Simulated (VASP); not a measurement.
All values below come from PBE GGA, VASP's PBE PAW potentials (set 64) (plane waves; VASP).

VASP input:

POSCAR:
```
Fe
1
   -1.4154524910     1.4154524910     1.4154524910
    1.4154524910    -1.4154524910     1.4154524910
    1.4154524910     1.4154524910    -1.4154524910
Fe
1
Direct
  0.0000000000   0.0000000000   0.0000000000
```

KPOINTS:
```
Automatic mesh
0
Gamma
20 20 20
0 0 0
```

**INCAR**
```
ALGO = Normal
EDIFF = 1E-7
ENCUT = 400
GGA = PE
GGA_COMPAT = .FALSE.
ISMEAR = -5
ISPIN = 2
LASPH = .TRUE.
LCHARG = .TRUE.
LMAXMIX = 4
LORBIT = 10
LREAL = .FALSE.
LWAVE = .FALSE.
NELM = 100
PREC = Accurate
SYSTEM = Fe
```

POTCAR, in this order: Fe (PBE.64 set). Program: vasp_std. The INCAR's line for the spin-polarised start is left out here.

Output of the run:

**OSZICAR**
```
       N       E                     dE             d eps       ncg     rms          rms(c)
DAV:   1     0.116024427802E+02    0.11602E+02   -0.35053E+03  9777   0.881E+02
DAV:   2    -0.903228056636E+01   -0.20635E+02   -0.19473E+02  9287   0.116E+02
DAV:   3    -0.927987658744E+01   -0.24760E+00   -0.24727E+00 10222   0.171E+01
DAV:   4    -0.928104102160E+01   -0.11644E-02   -0.11646E-02 10088   0.109E+00
DAV:   5    -0.928105228573E+01   -0.11264E-04   -0.11268E-04 10014   0.958E-02    0.114E+01
DAV:   6    -0.832184593071E+01    0.95921E+00   -0.13220E+01  9755   0.581E+01    0.551E+00
DAV:   7    -0.825552908727E+01    0.66317E-01   -0.83823E-01  9734   0.141E+01    0.330E+00
DAV:   8    -0.824937728225E+01    0.61518E-02   -0.98944E-03 11171   0.804E-01    0.146E+00
DAV:   9    -0.824207550225E+01    0.73018E-02   -0.92367E-03 11554   0.745E-01    0.371E-01
DAV:  10    -0.824235447362E+01   -0.27897E-03   -0.17092E-03  9987   0.488E-01    0.131E-01
DAV:  11    -0.824236285238E+01   -0.83788E-05   -0.22893E-04  9755   0.214E-01    0.388E-02
DAV:  12    -0.824235493495E+01    0.79174E-05   -0.54275E-06  9779   0.397E-02    0.127E-02
DAV:  13    -0.824235483525E+01    0.99702E-07   -0.12997E-06 10026   0.104E-02    0.550E-03
DAV:  14    -0.824235562082E+01   -0.78557E-06   -0.14894E-07  5037   0.490E-03    0.111E-03
DAV:  15    -0.824235598574E+01   -0.36492E-06   -0.14360E-08  4652   0.133E-03    0.239E-04
DAV:  16    -0.824235603288E+01   -0.47140E-07   -0.23723E-09  4635   0.594E-04
   1 F= -.82423560E+01 E0= -.82423560E+01  d E =0.000000E+00  mag=     2.1826
```

OUTCAR:
```
------------------------ aborting loop because EDIFF is reached ----------------------------------------
  FORCE on cell =-STRESS in cart. coord.  units (eV):
  Direction    XX          YY          ZZ          XY          YZ          ZX
  --------------------------------------------------------------------------------------
  Total       -0.0443120     -0.0443120     -0.0443120      0.0000000     -0.0000000      0.0000000
  in kB       -6.2587256     -6.2587256     -6.2587256      0.0000000     -0.0000000      0.0000000
  external PRESSURE =      -6.2587256 kB  Pullay stress =       0.0000000 kB
  volume of cell :       11.34
      direct lattice vectors                 reciprocal lattice vectors
    -1.415452491  1.415452491  1.415452491     0.000000000  0.353243930  0.353243930
     1.415452491 -1.415452491  1.415452491     0.353243930  0.000000000  0.353243930
     1.415452491  1.415452491 -1.415452491     0.353243930  0.353243930  0.000000000
 POSITION                                       TOTAL-FORCE (eV/Angst)
 -----------------------------------------------------------------------------------
      0.00000      0.00000      0.00000        -0.000000     -0.000000     -0.000000
 -----------------------------------------------------------------------------------
    total drift:                               -0.000000      0.000000      0.000000
  FREE ENERGIE OF THE ION-ELECTRON SYSTEM (eV)
  ---------------------------------------------------
  free  energy   TOTEN  =        -8.2423560329 eV

  energy  without entropy=       -8.2423560329  energy(sigma->0) =       -8.24235603

 total charge

# of ion       s       p       d       tot
------------------------------------------
    1        0.488   0.544   6.238   7.270

 magnetization (x)

# of ion       s       p       d       tot
------------------------------------------
    1       -0.014  -0.057   2.251   2.180
```
(Selected blocks of OUTCAR.)

The run has a spin-polarised start. For a metal the tetrahedron method with Blöchl corrections gives inexact stress and forces.

The structure comes from a computed database's Fe entry (Im-3m); how it stands against other phases isn't given here. It was relaxed first.
